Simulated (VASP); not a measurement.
Data:

```yaml
crystal:
  lattice:
    - [0.00000, 2.60240, 2.60240]
    - [2.60240, 0.00000, 2.60240]
    - [2.60240, 2.60240, 0.00000]
  atoms:
    - { symbol: Sr, position: [0.00000, 0.00000, 0.00000] }
    - { symbol: O, position: [0.50000, 0.50000, 0.50000] }
```

All values below come from PBE GGA, VASP's PBE PAW potentials (set 64) (plane waves; VASP 6.6.1). Run with 600 eV cut-off, 10×10×10 Γ-centred mesh, Gaussian smearing of 0.050 eV, potentials Sr_sv O.

Each row applies one change to this cell, which was relaxed at other settings and keeps the small stress of the first row; at a fixed cut-off the stress holds a Pulay part, so it need not integrate to ΔE exactly. Stress is in GPa, positive when the cell is compressed; gaps are those on the k-mesh, and 0.00 means metallic.

```tsv
change	ΔE (meV/atom)	σxx	σyy	σzz	largest shear component, with its sign (GPa)	gap (eV)
none	0.0	-0.06	-0.06	-0.06	0.00	3.28
shear strain γ_xy = +0.5 %	0.1	-0.06	-0.06	-0.06	-0.27	3.28
shear strain γ_xy = -0.5 %	0.1	-0.06	-0.06	-0.06	0.27	3.28
shear strain γ_xy = +1.0 %	0.3	-0.06	-0.06	-0.07	-0.54	3.27
shear strain γ_xy = -1.0 %	0.3	-0.06	-0.06	-0.07	0.54	3.27
shear strain γ_xy = +1.5 %	0.7	-0.06	-0.06	-0.08	-0.81	3.27
shear strain γ_xy = -1.5 %	0.7	-0.06	-0.06	-0.08	0.81	3.27
shear strain γ_xy = +2.0 %	1.2	-0.06	-0.06	-0.08	-1.09	3.26
shear strain γ_xy = -2.0 %	1.2	-0.06	-0.06	-0.08	1.09	3.26
shear strain γ_xy = +2.5 %	1.9	-0.05	-0.05	-0.10	-1.36	3.25
shear strain γ_xy = -2.5 %	1.9	-0.05	-0.05	-0.10	1.36	3.25
shear strain γ_xy = +3.0 %	2.7	-0.05	-0.05	-0.11	-1.63	3.24
shear strain γ_xy = -3.0 %	2.7	-0.05	-0.05	-0.11	1.63	3.24
```

Failed runs are left out, and for metals the shear rows, which the mesh's noise covers.

The compound is SrO in the rock salt structure.
